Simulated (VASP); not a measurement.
# TiI2 (P6/mmm) in VASP: a series of runs

The runs below take TiI2 through single point, relaxation of cell and atoms, with PBEsol.

Everything below comes from runs of VASP 6.6.1. Logs are shortened: lines on timing, memory, paths and dates and some standing lists are left out, and cuts for length are marked.

## 1. The cell of the first run

Symmetry: P6/mmm, No. 191, hexagonal system. Conventional cell: a = 5.382 Å, b = 5.382 Å, c = 3.383 Å, α = 90.00°, β = 90.00°, γ = 120.00°. Within 4.4 Å of Ti (site symmetry 6/mmm) lie 2 Ti at 3.38 Å and 12 I at 3.54 Å. I (site symmetry -6m2) has 5 I at 3.11 to 3.38 Å and 6 Ti at 3.54 Å within 4.1 Å.

## 2. Single point, PBEsol

Input file INCAR:

```
SYSTEM = TiI2
ALGO     = Normal         ! electronic algorithm
EDIFF    = 1E-6           ! SCF threshold, eV
ENCUT    = 520            ! plane-wave cutoff, eV
GGA      = PS             ! functional
ISIF     = 2              ! what is computed and relaxed
ISMEAR   = 0              ! smearing method
LASPH    = .True.         ! aspherical terms in the spheres
LCHARG   = .True.         ! write CHGCAR
LELF     = .True.         ! ELF
LREAL    = .False.        ! projectors in reciprocal space
LVHAR    = .True.       
LWAVE    = .False.        ! write WAVECAR
NBANDS   = 20             ! bands
NELM     = 60             ! most SCF steps
PREC     = Accurate       ! precision mode
SIGMA    = 0.1            ! smearing width, eV
```

Input file KPOINTS:

```
k-points
0
Gamma
  5 5 7
  0 0 0
```

Input file POSCAR:

```
TiI2
1.0
    5.3816540858      0.0000000000      0.0000000000
   -2.6908270429      4.6606491527      0.0000000000
    0.0000000000      0.0000000000      3.3831497355
Ti I
1 2
Direct
    0.0000000000      0.0000000000      0.0000000000
    0.3333333333      0.6666666667      0.5000000000
    0.6666666667      0.3333333333      0.5000000000
```

Potentials or basis: VASP PAW PBE potentials, release 64 (Ti_sv, I).

Launch:

```console
> cat potpaw_PBE.64/Ti_sv/POTCAR potpaw_PBE.64/I/POTCAR > POTCAR
> mpirun -np 1 vasp_std > vasp.out
```

OUTCAR:

```text
SYSTEM = TiI2
   EDIFF = 1E-6
   ENCUT = 520
   GGA = PS
   ISIF = 2
   ISMEAR = 0
   LASPH = .True.
   LREAL = .False.
   NELM = 60
   PREC = Accurate

 ion  position               nearest neighbor table
   1  0.000  0.000  0.000-
   2  0.333  0.667  0.500-   3 3.11   3 3.11   3 3.11
   3  0.667  0.333  0.500-   2 3.11   2 3.11   2 3.11

  LATTYP: Found a hexagonal cell.
 ALAT       =     5.3816540858
 C/A-ratio  =     0.6286449633

  Lattice vectors:

 A1 = (   5.3816540858,   0.0000000000,   0.0000000000)
 A2 = (  -2.6908270429,   4.6606491527,   0.0000000000)
 A3 = (   0.0000000000,   0.0000000000,   3.3831497355)

Analysis of symmetry for initial positions (statically):
=====================================================================
 Subroutine PRICEL returns:
 Original cell was already a primitive cell.

 Routine SETGRP: Setting up the symmetry group for a
 hexagonal supercell.

 Subroutine GETGRP returns: Found 24 space group operations
 (whereof 24 operations were pure point group operations)
 out of a pool of 24 trial point group operations.

The static configuration has the point symmetry D_6h.

Analysis of symmetry for dynamics (positions and initial velocities):
=====================================================================
 Subroutine PRICEL returns:
 Original cell was already a primitive cell.

 Routine SETGRP: Setting up the symmetry group for a
 hexagonal supercell.

 Subroutine GETGRP returns: Found 24 space group operations
 (whereof 24 operations were pure point group operations)
 out of a pool of 24 trial point group operations.

The dynamic configuration has the point symmetry D_6h.

 Subroutine INISYM returns: Found 24 space group operations
 (whereof 24 operations are pure point group operations),
 and found     1 'primitive' translations

----------------------------------------------------------------------------------------

                                     Primitive cell

  volume of cell :      84.8562

  direct lattice vectors                    reciprocal lattice vectors
     5.381654086  0.000000000  0.000000000     0.185816477  0.107281193  0.000000000
    -2.690827043  4.660649153  0.000000000     0.000000000  0.214562385  0.000000000
     0.000000000  0.000000000  3.383149735     0.000000000  0.000000000  0.295582542

  length of vectors
     5.381654086  5.381654086  3.383149735     0.214562385  0.214562385  0.295582542

  position of ions in fractional coordinates (direct lattice)
     0.000000000  0.000000000  0.000000000
     0.333333333  0.666666667  0.500000000
     0.666666667  0.333333333  0.500000000

  ion indices of the primitive-cell ions
   primitive index   ion index
                 1           1
                 2           2
                 3           3

----------------------------------------------------------------------------------------

 KPOINTS: k-points

Automatic generation of k-mesh.
 Grid dimensions read from file:
 generate k-points for:    5    5    7

 Generating k-lattice:

  Cartesian coordinates                     Fractional coordinates (reciprocal lattice)
     0.037163295  0.021456239  0.000000000     0.200000000  0.000000000  0.000000000
     0.000000000  0.042912477  0.000000000     0.000000000  0.200000000  0.000000000
     0.000000000  0.000000000  0.042226077     0.000000000  0.000000000  0.142857143

  Length of vectors
     0.042912477  0.042912477  0.042226077

  Shift w.r.t. Gamma in fractional coordinates (k-lattice)
     0.000000000  0.000000000  0.000000000

 Subroutine IBZKPT returns following result:
 ===========================================

 Found     20 irreducible k-points:

 Following reciprocal coordinates:
            Coordinates               Weight
  0.000000  0.000000  0.000000      1.000000
  0.200000 -0.000000  0.000000      6.000000
  0.400000 -0.000000  0.000000      6.000000
  0.200000  0.200000  0.000000      6.000000
  0.400000  0.200000  0.000000      6.000000
  0.000000  0.000000  0.142857      2.000000
[... 12 lines left out ...]
  0.200000  0.200000  0.428571     12.000000
  0.400000  0.200000  0.428571     12.000000
   k-points           NKPTS =     20   k-points in BZ     NKDIM =     20   number of bands    NBANDS=     20
   number of dos      NEDOS =    301   number of ions     NIONS =      3
   total plane-waves  NPLWV =  44800
   dimension x,y,z NGX =    40 NGY =   40 NGZ =   28
   dimension x,y,z NGXF=    80 NGYF=   80 NGZF=   56
   ions per type =               1   2
   NGX,Y,Z   is equivalent  to a cutoff of  12.36, 12.36, 13.76 a.u.
   NGXF,Y,Z  is equivalent  to a cutoff of  24.71, 24.71, 27.52 a.u.
 SYSTEM =  TiI2
   PREC   = accura    normal or accurate (medium, high low for compatibility)
   ISTART =      0    job   : 0-new  1-cont  2-samecut
   ICHARG =      2    charge: 1-file 2-atom 10-const
   ISPIN  =      1    spin polarized calculation?
   LNONCOLLINEAR =      F non collinear calculations
   LSORBIT =      F    spin-orbit coupling
   LASPH  =      T    aspherical Exc in radial PAW
   ENCUT  =  520.0 eV  38.22 Ry    6.18 a.u.  10.01 10.01  6.29*2*pi/ulx,y,z
   NELM   =     60;   NELMIN=  2; NELMDL= -5     # of ELM steps
   EDIFF  = 0.1E-05   stopping-criterion for ELM
   LREAL  =      F    real-space projection
   EDIFFG = 0.1E-04   stopping-criterion for IOM
   NSW    =      0    number of steps for IOM
   IBRION =     -1    ionic relax: 0-MD 1-quasi-New 2-CG
   NFREE  =      0    steps in history (QN), initial steepest desc. (CG)
   ISIF   =      2    stress and relaxation
   ISYM   =      2    0-nonsym 1-usesym 2-fastsym
   POTIM  = 0.5000    time-step for ionic-motion
   TEBEG  =    0.0;   TEEND  =   0.0 temperature during run
   PSTRESS=    0.0 pullay stress
   NELECT =      26.0000    total number of electrons
   NUPDOWN=      -1.0000    fix difference up-down
   EMIN   =  10.00;   EMAX   =-10.00  energy-range for DOS
   EFERMI =   0.00;   METHOD = LEGACY
   ISMEAR =     0;   SIGMA  =   0.10  broadening in eV -4-tet -1-fermi 0-gaus
   EFERMI_NEDOS =   21; number of points for ismear=-14 and -15
   IALGO  =     38    algorithm
   IMIX   =      4    mixing-type and parameters
     AMIX     =   0.40;   BMIX     =  1.00
     AMIX_MAG =   1.60;   BMIX_MAG =  1.00
  volume/ion in A,a.u.               =      28.29       190.88
  Fermi-wavevector in a.u.,A,eV,Ry     =   1.103667  2.085629 16.573003  1.218081
  Thomas-Fermi vector in A             =   2.240129
   LORBIT       =      0    0 simple, 1 ext, 2 COOP (PROOUT), +10 PAW based schemes
   GGA     = PS    functional components
   LHFCALC =     F    Hartree Fock is set to
   AEXX    =    0.0000 exact exchange contribution
   IVDW    =     0    specifies the selected vdW correction
   LEPSILON=     F    determine dielectric tensor
   LRPA    =     F    only Hartree local field effects (RPA)
 non-spin polarized calculation
 Gauss-broadening in eV      SIGMA  =   0.10
  energy-cutoff  :      520.00
  volume of cell :       84.86
 maximum number of plane-waves:      2314
   NGX = 21   NGY = 21   NGZ = 13

 number of electron      25.9999998 magnetization

 Free energy of the ion-electron system (eV)
  ---------------------------------------------------
  ext. energy  EPLUGINS =         0.00000000
  ---------------------------------------------------
  free energy    TOTEN  =        -9.41033348 eV

  energy without entropy =       -9.36742288  energy(sigma->0) =       -9.38887818

 E-fermi :   7.3443     XC(G=0):  -9.9149

 val. band max:        7.3263266249   @ k =   0.4000   0.2000   0.0000
 cond. band min:       7.3571406379   @ k =   0.2000   0.2000   0.4286
 fundamental gap:      0.0308140130
 Fermi energy:         7.3442916841

 k-point     1 :       0.0000    0.0000    0.0000
  band No.  band energies     occupation
      1     -50.4723      2.00000
      2     -26.9137      2.00000
      3     -26.9137      2.00000
      4     -26.6040      2.00000
      5      -8.1680      2.00000
      6      -5.4897      2.00000
[... 12 lines left out ...]
     19      12.3098      0.00000
     20      13.5383      0.00000

 k-point     2 :       0.2000   -0.0000    0.0000
  band No.  band energies     occupation
      1     -50.4723      2.00000
      2     -26.9138      2.00000
      3     -26.9137      2.00000
      4     -26.6040      2.00000
      5      -7.9980      2.00000
      6      -5.8223      2.00000
[... 12 lines left out ...]
     19      11.8844      0.00000
     20      12.4202      0.00000

 k-point     3 :       0.4000   -0.0000    0.0000
  band No.  band energies     occupation
      1     -50.4723      2.00000
      2     -26.9141      2.00000
      3     -26.9137      2.00000
      4     -26.6040      2.00000
      5      -7.5741      2.00000
      6      -6.4764      2.00000
[... 12 lines left out ...]
     19      11.2006      0.00000
     20      11.2264      0.00000

 k-point     4 :       0.2000    0.2000    0.0000
  band No.  band energies     occupation
      1     -50.4723      2.00000
      2     -26.9140      2.00000
      3     -26.9138      2.00000
      4     -26.6040      2.00000
      5      -7.6862      2.00000
      6      -6.3193      2.00000
[... 12 lines left out ...]
     19      10.8005      0.00000
     20      12.3158      0.00000

 k-point     5 :       0.4000    0.2000    0.0000
  band No.  band energies     occupation
      1     -50.4723      2.00000
      2     -26.9141      2.00000
      3     -26.9139      2.00000
      4     -26.6040      2.00000
      5      -7.3028      2.00000
      6      -6.8039      2.00000
[... 12 lines left out ...]
     19      11.8051      0.00000
     20      11.8696      0.00000
[... 261 lines left out ...]
      6      -4.9058      2.00000
[... 12 lines left out ...]
     19      10.1561      0.00000
     20      10.4226      0.00000

 k-point    18 :       0.4000   -0.0000    0.4286
  band No.  band energies     occupation
      1     -50.4669      2.00000
      2     -26.9072      2.00000
      3     -26.9070      2.00000
      4     -26.6747      2.00000
      5      -6.6570      2.00000
      6      -5.5485      2.00000
[... 12 lines left out ...]
     19       9.3329      0.00000
     20      10.6604      0.00000

 k-point    19 :       0.2000    0.2000    0.4286
  band No.  band energies     occupation
      1     -50.4669      2.00000
      2     -26.9072      2.00000
      3     -26.9070      2.00000
      4     -26.6747      2.00000
      5      -6.7603      2.00000
      6      -5.4002      2.00000
[... 12 lines left out ...]
     19      10.3054      0.00000
     20      10.4686      0.00000

 k-point    20 :       0.4000    0.2000    0.4286
  band No.  band energies     occupation
      1     -50.4669      2.00000
      2     -26.9072      2.00000
      3     -26.9071      2.00000
      4     -26.6747      2.00000
      5      -6.3925      2.00000
      6      -5.8817      2.00000
[... 12 lines left out ...]
     19      10.0036      0.00000
     20      10.6114      0.00000

------------------------ aborting loop because EDIFF is reached ----------------------------------------

  FORCE on cell =-STRESS in cart. coord.  units (eV):
  Direction    XX          YY          ZZ          XY          YZ          ZX
  --------------------------------------------------------------------------------------
  -------------------------------------------------------------------------------------
  Total        0.0236236      0.0236236      0.0722042      0.0000000      0.0000000      0.0000000
  in kB        0.4460393      0.4460393      1.3632953      0.0000000      0.0000000      0.0000000
  external PRESSURE =       0.7517913 kB  Pullay stress =       0.0000000 kB

 VOLUME and BASIS-vectors are now :
 -----------------------------------------------------------------------------
  energy-cutoff  :      520.00
  volume of cell :       84.86
      direct lattice vectors                 reciprocal lattice vectors
     5.381654086  0.000000000  0.000000000     0.185816477  0.107281193  0.000000000
    -2.690827043  4.660649153  0.000000000     0.000000000  0.214562385  0.000000000
     0.000000000  0.000000000  3.383149735     0.000000000  0.000000000  0.295582542

 POSITION                                       TOTAL-FORCE (eV/Angst)
 -----------------------------------------------------------------------------------
      0.00000      0.00000      0.00000        -0.000000      0.000000     -0.000000
     -0.00000      3.10710      1.69157        -0.000000      0.000000     -0.000000
      2.69083      1.55355      1.69157         0.000000     -0.000000      0.000000
 -----------------------------------------------------------------------------------
    total drift:                                0.000000     -0.000000      0.000000

  FREE ENERGIE OF THE ION-ELECTRON SYSTEM (eV)
  ---------------------------------------------------
  free  energy   TOTEN  =        -9.4103334837 eV

  energy  without entropy=       -9.3674228829  energy(sigma->0) =       -9.38887818
```

Wall time 31 s (1 thread of Intel Xeon 6975P-C, shared host); peak memory 0.21 GiB.

What came out:

| Quantity | Value |
| --- | --- |
| Free energy | -9.4103 eV |
| Pressure | 0.1 GPa |
| Band gap on the k mesh | zero (band 13 reaches 7.60 eV, above the bottom of band 14 at 6.98 eV) |

Levels at points of the mesh, in eV from the Fermi level:
```
           k point  band 9  band 10  band 11  band 12  band 13  band 14  band 15  band 16  band 17  band 18
(0.00, 0.00, 0.00)   -3.12    -3.12    -1.68    -1.60     0.26     0.41     0.49     0.49     0.62     0.62
```

Caveat: the PAW data sets were made with another functional, which shifts forces and pressure a little; spin-orbit coupling is left out, which moves the levels of the heavy elements; semilocal functionals often make such compounds metallic where correlation or magnetic order opens a gap, which also shifts bond lengths.

## 3. Single point, PBEsol

This run uses another cell than the first one, of 28.17 Å³/atom, 0.996 times its volume.

Input file INCAR:

```
ALGO = Normal
EDIFF = 1E-7
ENCUT = 520
GGA = PS
ISIF = 2
ISMEAR = 0
LASPH = True
LCHARG = False
LREAL = False
LWAVE = False
NBANDS = 20
NELM = 60
PREC = Accurate
SIGMA = 0.1
```

Input file KPOINTS:

```
k-points
0
Gamma
  6 6 5
```

Input file POSCAR:

```
TiI2
1.0
    5.4010995630      0.0000000000      0.0000000000
   -2.7005497815      4.6774894299      0.0000000000
    0.0000000000      0.0000000000      3.3455834556
Ti I
1 2
Direct
    0.0000000000      0.0000000000      0.0000000000
    0.3333333333      0.6666666667      0.5000000000
    0.6666666667      0.3333333333      0.5000000000
```

Potentials or basis: VASP PAW PBE potentials, release 64 (Ti_sv, I).

Launch:

```console
> cat potpaw_PBE.64/Ti_sv/POTCAR potpaw_PBE.64/I/POTCAR > POTCAR
> mpirun -np 1 vasp_std > vasp.out
```

OUTCAR:

```text
EDIFF = 1E-7
   ENCUT = 520
   GGA = PS
   ISIF = 2
   ISMEAR = 0
   LASPH = True
   LREAL = False
   NELM = 60
   PREC = Accurate

 ion  position               nearest neighbor table
   1  0.000  0.000  0.000-
   2  0.333  0.667  0.500-   3 3.12   3 3.12   3 3.12
   3  0.667  0.333  0.500-   2 3.12   2 3.12   2 3.12

  LATTYP: Found a hexagonal cell.
[... 670 lines left out ...]

------------------------ aborting loop because EDIFF is reached ----------------------------------------

  FORCE on cell =-STRESS in cart. coord.  units (eV):
  Direction    XX          YY          ZZ          XY          YZ          ZX
  --------------------------------------------------------------------------------------
  -------------------------------------------------------------------------------------
  Total        0.0021721      0.0021721      0.0431989      0.0000000     -0.0000000      0.0000000
  in kB        0.0411742      0.0411742      0.8188723      0.0000000     -0.0000000      0.0000000
  external PRESSURE =       0.3004069 kB  Pullay stress =       0.0000000 kB

 VOLUME and BASIS-vectors are now :
 -----------------------------------------------------------------------------
  energy-cutoff  :      520.00
  volume of cell :       84.52
      direct lattice vectors                 reciprocal lattice vectors
     5.401099563  0.000000000  0.000000000     0.185147485  0.106894950  0.000000000
    -2.700549781  4.677489430  0.000000000     0.000000000  0.213789901  0.000000000
     0.000000000  0.000000000  3.345583456     0.000000000  0.000000000  0.298901526

 POSITION                                       TOTAL-FORCE (eV/Angst)
 -----------------------------------------------------------------------------------
      0.00000      0.00000      0.00000         0.000000      0.000000      0.000000
     -0.00000      3.11833      1.67279        -0.000000     -0.000000     -0.000000
      2.70055      1.55916      1.67279         0.000000      0.000000      0.000000
 -----------------------------------------------------------------------------------
    total drift:                                0.000000     -0.000000      0.000000

  FREE ENERGIE OF THE ION-ELECTRON SYSTEM (eV)
  ---------------------------------------------------
  free  energy   TOTEN  =        -9.4132020337 eV

  energy  without entropy=       -9.3813834945  energy(sigma->0) =       -9.39729276
```

It took 42 s on 1 thread of Intel Xeon 6975P-C, shared host; peak memory 0.21 GiB.

What came out:

* Free energy: -9.4132 eV
* Pressure: 0.0 GPa
* Band gap on the k mesh: zero (band 13 reaches 7.73 eV, above the bottom of band 14 at 7.06 eV)

Caveat: the k points lie up to 0.38 Å⁻¹ apart; the PAW data sets were made with another functional, which shifts forces and pressure a little; spin-orbit coupling is left out, which moves the levels of the heavy elements; semilocal functionals often make such compounds metallic where correlation or magnetic order opens a gap, which also shifts bond lengths.

(Part 1 of 2 ends here.)
